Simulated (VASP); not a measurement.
The cell holds one YN (rock salt) (100) slab, with vacuum along c, ions free to move until forces fall under 0.03 eV/Å, no reconstruction beyond this cell, dipole correction on. Ionisation potential and electron affinity count from the cell's own band edges, surface states included.

Input:

```yaml
crystal:
  lattice:
    - [3.46832, 0.00000, 0.00000]
    - [0.00000, 3.46832, 0.00000]
    - [0.00000, 0.00000, 29.79150]
  atoms:
    - { symbol: Y, position: [0.00000, 0.50000, 0.29644] }
    - { symbol: Y, position: [0.50000, 0.00000, 0.37653] }
    - { symbol: Y, position: [0.00000, 0.50000, 0.45890] }
    - { symbol: Y, position: [0.50000, 0.00000, 0.54110] }
    - { symbol: Y, position: [0.00000, 0.50000, 0.62347] }
    - { symbol: Y, position: [0.50000, 0.00000, 0.70356] }
    - { symbol: N, position: [0.00000, 0.50000, 0.37579] }
    - { symbol: N, position: [0.50000, 0.00000, 0.29774] }
    - { symbol: N, position: [0.00000, 0.50000, 0.54083] }
    - { symbol: N, position: [0.50000, 0.00000, 0.45917] }
    - { symbol: N, position: [0.00000, 0.50000, 0.70226] }
    - { symbol: N, position: [0.50000, 0.00000, 0.62421] }
```

Level of theory: PBE GGA, VASP's PBE PAW potentials (set 64) (plane waves; VASP). Run with 450 eV cut-off, 6×6×1 Γ-centred mesh, Gaussian smearing of 0.050 eV, potentials Y_sv N.

Slab and bulk use different k-meshes, so the surface energy is good to a few per cent at best.

Q: Predict its surface energy, ionisation potential, electron affinity, band gap (on the k-mesh).

A: 
The surface energy is 1.00 J/m² and the ionisation potential comes out as 3.23 eV. The electron affinity comes out as 3.03 eV and the band gap (on the k-mesh) is 0.20 eV.

The cell is a thin slab with vacuum, built from YN (rock salt): (100) face.
